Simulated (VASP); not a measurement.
# In4Te3 (R-3m) in VASP: further runs, part 3 of 3

VASP 6.6.1. The steps go on from the part before.

### Step 5. Single point, PBE

This run uses another cell than the first one, of 32.04 Å³/atom.

File INCAR:

```
PREC = Accurate ; ENCUT = 500
EDIFF = 1E-6 ; ISMEAR = 0
SIGMA = 0.2 ; LREAL = False
LASPH = True ; NELM = 120
ALGO = Normal ; ISIF = 2
LWAVE = False ; LCHARG = False
GGA = PE ; NBANDS = 44
GGA_COMPAT = False
```

File KPOINTS:

```
regular mesh
0
Gamma
  3 3 3
```

File POSCAR:

```
In4Te3
1.0
    3.5305742177      2.0383779736      5.1939792126
   -3.5305742177      2.0383779736      5.1939792126
    0.0000000000     -4.0767559514      5.1939792109
In Te
4 3
Direct
    0.0000000000      0.0000000000      0.0000000000
    0.0000000000      0.0000000000      0.5000000000
    0.5000000000      0.0000000000      0.0000000000
    0.0000000000      0.5000000000      0.0000000000
    0.5000000000      0.5000000000      0.0000000000
    0.0000000000      0.5000000000      0.5000000000
    0.5000000000      0.0000000000      0.5000000000
```

Potentials or basis: VASP PAW PBE potentials, release 64 (In_d, Te).

Launch:

```sh
cat potpaw_PBE.64/In_d/POTCAR potpaw_PBE.64/Te/POTCAR > POTCAR
mpirun -np 1 vasp_std > vasp.out
```

OUTCAR:

```text
PREC = Accurate
   ENCUT = 500
   EDIFF = 1E-6
   ISMEAR = 0
   LREAL = False
   LASPH = True
   NELM = 120
   ISIF = 2
   GGA = PE

 ion  position               nearest neighbor table
   1  0.000  0.000  0.000-   2 3.30   2 3.30   4 3.30   3 3.30   4 3.30   3 3.30   5 3.53   5 3.53
                             6 3.53   6 3.53   7 3.53   7 3.53
   2  0.000  0.000  0.500-   1 3.30   1 3.30   7 3.30   6 3.30   6 3.30   7 3.30   4 3.53   3 3.53
                             3 3.53   4 3.53
   3  0.500  0.000  0.000-   7 3.30   7 3.30   1 3.30   5 3.30   5 3.30   1 3.30   4 3.53   4 3.53
                             2 3.53   2 3.53
   4  0.000  0.500  0.000-   6 3.30   6 3.30   1 3.30   5 3.30   1 3.30   5 3.30   3 3.53   3 3.53
                             2 3.53   2 3.53
   5  0.500  0.500  0.000-   3 3.30   4 3.30   3 3.30   4 3.30   1 3.53   1 3.53   7 3.53   6 3.53
                             7 3.53   6 3.53
   6  0.000  0.500  0.500-   4 3.30   4 3.30   2 3.30   2 3.30   7 3.53   7 3.53   1 3.53   5 3.53
                             5 3.53   1 3.53
   7  0.500  0.000  0.500-   3 3.30   3 3.30   2 3.30   2 3.30   6 3.53   6 3.53   1 3.53   1 3.53
                             5 3.53   5 3.53

  LATTYP: Found a trigonal (rhomboedric) cell.
 ALAT       =     6.6028296306
 COS(alpha) =     0.4281784697

  Lattice vectors:

 A1 = (   3.5305742177,   2.0383779736,   5.1939792126)
 A2 = (  -3.5305742177,   2.0383779736,   5.1939792126)
 A3 = (   0.0000000000,  -4.0767559514,   5.1939792109)

Analysis of symmetry for initial positions (statically):
=====================================================================
 Subroutine PRICEL returns:
 Original cell was already a primitive cell.

 Routine SETGRP: Setting up the symmetry group for a
 trigonal (rhombohedral) supercell.

 Subroutine GETGRP returns: Found 12 space group operations
 (whereof 12 operations were pure point group operations)
 out of a pool of 12 trial point group operations.

The static configuration has the point symmetry D_3d.

Analysis of symmetry for dynamics (positions and initial velocities):
=====================================================================
 Subroutine PRICEL returns:
 Original cell was already a primitive cell.

 Routine SETGRP: Setting up the symmetry group for a
 trigonal (rhombohedral) supercell.

 Subroutine GETGRP returns: Found 12 space group operations
 (whereof 12 operations were pure point group operations)
 out of a pool of 12 trial point group operations.

The dynamic configuration has the point symmetry D_3d.

 Subroutine INISYM returns: Found 12 space group operations
 (whereof 12 operations are pure point group operations),
 and found     1 'primitive' translations

----------------------------------------------------------------------------------------

                                     Primitive cell

  volume of cell :     224.2753

  direct lattice vectors                    reciprocal lattice vectors
     3.530574218  2.038377974  5.193979213     0.141620022  0.081764358  0.064176871
    -3.530574218  2.038377974  5.193979213    -0.141620022  0.081764358  0.064176871
     0.000000000 -4.076755951  5.193979211     0.000000000 -0.163528716  0.064176871

  length of vectors
     6.602829631  6.602829631  6.602829631     0.175671033  0.175671033  0.175671033

[... 49 lines left out ...]
  0.333333  0.333333 -0.000000      6.000000
 -0.333333  0.333333  0.000000      6.000000
  0.333333  0.333333  0.333333      2.000000
 -0.333333  0.333333  0.333333      6.000000
   k-points           NKPTS =      6   k-points in BZ     NKDIM =      6   number of bands    NBANDS=     44
   number of dos      NEDOS =    301   number of ions     NIONS =      7
   total plane-waves  NPLWV = 110592
   dimension x,y,z NGX =    48 NGY =   48 NGZ =   48
   dimension x,y,z NGXF=    96 NGYF=   96 NGZF=   96
   ions per type =               4   3
   NGX,Y,Z   is equivalent  to a cutoff of  12.09, 12.09, 12.09 a.u.
   NGXF,Y,Z  is equivalent  to a cutoff of  24.17, 24.17, 24.17 a.u.
 SYSTEM =  unknown system
   PREC   = accura    normal or accurate (medium, high low for compatibility)
   ISTART =      0    job   : 0-new  1-cont  2-samecut
   ICHARG =      2    charge: 1-file 2-atom 10-const
   ISPIN  =      1    spin polarized calculation?
   LNONCOLLINEAR =      F non collinear calculations
   LSORBIT =      F    spin-orbit coupling
   LASPH  =      T    aspherical Exc in radial PAW
   ENCUT  =  500.0 eV  36.75 Ry    6.06 a.u.  12.04 12.04 12.04*2*pi/ulx,y,z
   NELM   =    120;   NELMIN=  2; NELMDL= -5     # of ELM steps
   EDIFF  = 0.1E-05   stopping-criterion for ELM
   LREAL  =      F    real-space projection
   EDIFFG = 0.1E-04   stopping-criterion for IOM
   NSW    =      0    number of steps for IOM
   IBRION =     -1    ionic relax: 0-MD 1-quasi-New 2-CG
   NFREE  =      0    steps in history (QN), initial steepest desc. (CG)
   ISIF   =      2    stress and relaxation
   ISYM   =      2    0-nonsym 1-usesym 2-fastsym
   POTIM  = 0.5000    time-step for ionic-motion
   TEBEG  =    0.0;   TEEND  =   0.0 temperature during run
   PSTRESS=    0.0 pullay stress
   NELECT =      70.0000    total number of electrons
   NUPDOWN=      -1.0000    fix difference up-down
   EMIN   =  10.00;   EMAX   =-10.00  energy-range for DOS
   EFERMI =   0.00;   METHOD = LEGACY
   ISMEAR =     0;   SIGMA  =   0.20  broadening in eV -4-tet -1-fermi 0-gaus
   EFERMI_NEDOS =   21; number of points for ismear=-14 and -15
   IALGO  =     38    algorithm
   IMIX   =      4    mixing-type and parameters
     AMIX     =   0.40;   BMIX     =  1.00
     AMIX_MAG =   1.60;   BMIX_MAG =  1.00
  volume/ion in A,a.u.               =      32.04       216.21
  Fermi-wavevector in a.u.,A,eV,Ry     =   1.110487  2.098517 16.778466  1.233182
  Thomas-Fermi vector in A             =   2.247040
   LORBIT       =      0    0 simple, 1 ext, 2 COOP (PROOUT), +10 PAW based schemes
   GGA     = PE    functional components
   LHFCALC =     F    Hartree Fock is set to
   AEXX    =    0.0000 exact exchange contribution
   IVDW    =     0    specifies the selected vdW correction
   LEPSILON=     F    determine dielectric tensor
   LRPA    =     F    only Hartree local field effects (RPA)
 non-spin polarized calculation
 Gauss-broadening in eV      SIGMA  =   0.20
  energy-cutoff  :      500.00
  volume of cell :      224.28
 maximum number of plane-waves:      5704
   NGX = 25   NGY = 25   NGZ = 25

 number of electron      70.0000033 magnetization

 Free energy of the ion-electron system (eV)
  ---------------------------------------------------
  ext. energy  EPLUGINS =         0.00000000
  ---------------------------------------------------
  free energy    TOTEN  =       -19.96827140 eV

  energy without entropy =      -19.88586927  energy(sigma->0) =      -19.92707033

 E-fermi :   5.7058     XC(G=0):  -9.2419

 val. band max:        5.7035484022   @ k =  -0.3333   0.3333   0.0000
 cond. band min:       5.8665654024   @ k =   0.3333   0.3333   0.3333
 fundamental gap:      0.1630170001
 Fermi energy:         5.7058060273

 k-point     1 :       0.0000    0.0000    0.0000
  band No.  band energies     occupation
      1      -8.9432      2.00000
      2      -8.9256      2.00000
      3      -8.9256      2.00000
      4      -8.8421      2.00000
      5      -8.8421      2.00000
      6      -8.7251      2.00000
[... 271 lines left out ...]
     43       9.0928      0.00000
     44       9.3452      0.00000

------------------------ aborting loop because EDIFF is reached ----------------------------------------

  FORCE on cell =-STRESS in cart. coord.  units (eV):
  Direction    XX          YY          ZZ          XY          YZ          ZX
  --------------------------------------------------------------------------------------
  -------------------------------------------------------------------------------------
  Total       -0.1853270     -0.1853270     -0.1967496     -0.0000000      0.0000000      0.0000000
  in kB       -1.3239386     -1.3239386     -1.4055394     -0.0000000      0.0000000      0.0000000
  external PRESSURE =      -1.3511389 kB  Pullay stress =       0.0000000 kB

 VOLUME and BASIS-vectors are now :
 -----------------------------------------------------------------------------
  energy-cutoff  :      500.00
  volume of cell :      224.28
      direct lattice vectors                 reciprocal lattice vectors
     3.530574218  2.038377974  5.193979213     0.141620022  0.081764358  0.064176871
    -3.530574218  2.038377974  5.193979213    -0.141620022  0.081764358  0.064176871
     0.000000000 -4.076755951  5.193979211     0.000000000 -0.163528716  0.064176871

 POSITION                                       TOTAL-FORCE (eV/Angst)
 -----------------------------------------------------------------------------------
      0.00000      0.00000      0.00000        -0.000000     -0.000000     -0.000000
      0.00000     -2.03838      2.59699         0.000000     -0.000000     -0.000000
      1.76529      1.01919      2.59699        -0.000000      0.000000      0.000000
     -1.76529      1.01919      2.59699         0.000000     -0.000000     -0.000000
      0.00000      2.03838      5.19398        -0.000000     -0.000000      0.000000
     -1.76529     -1.01919      5.19398        -0.000000     -0.000000      0.000000
      1.76529     -1.01919      5.19398        -0.000000     -0.000000     -0.000000
 -----------------------------------------------------------------------------------
    total drift:                               -0.000000     -0.000000      0.000000

  FREE ENERGIE OF THE ION-ELECTRON SYSTEM (eV)
  ---------------------------------------------------
  free  energy   TOTEN  =       -19.9682714009 eV

  energy  without entropy=      -19.8858692658  energy(sigma->0) =      -19.92707033
```

It took 66 s on 1 thread of Intel Xeon (Emerald Rapids), shared host; peak memory 0.33 GiB.

What came out:

```yaml
Free_energy: -19.9683 eV
Pressure: -0.1 GPa
Band_gap_on_the_k_mesh: zero (bands 35 and 36 overlap by 0.65 eV)
```

Caveat: the k points lie up to 0.37 Å⁻¹ apart, too coarse for converged energies and pressures of a metal; spin-orbit coupling is left out, which moves the levels of the heavy elements.

### Step 6. The runs side by side

| cell | gap on the mesh (eV) | pressure (GPa) |
| --- | --- | --- |
| a = 6.588 Å, angles 65.7°, 7 atoms, atomic positions A | 0.01 | -0.1 |
| a = 6.638 Å, angles 64.7°, 7 atoms, atomic positions B | none | -0.6 |
| a = 7.125 Å, angles 53.2°, 7 atoms, atomic positions C | none | 0.1 |
| a = 6.603 Å, angles 64.6°, 7 atoms, atomic positions B | none | -0.1 |

Alike in all rows: task single point; level PBE; potentials or basis VASP PAW PBE potentials, release 64 (In_d, Te); no spin polarisation; k mesh 3 × 3 × 3; cutoff (eV) 500; smearing gaussian 0.2 eV.

Caveats: some runs use coarse meshes; spin-orbit coupling is left out, which moves the levels of the heavy elements; the smearing spreads over this small gap (at least some runs).

Absolute energies hang on the potentials; compare differences alone.

The gap in the log of VASP goes by the Fermi energy; the results here count the filled bands.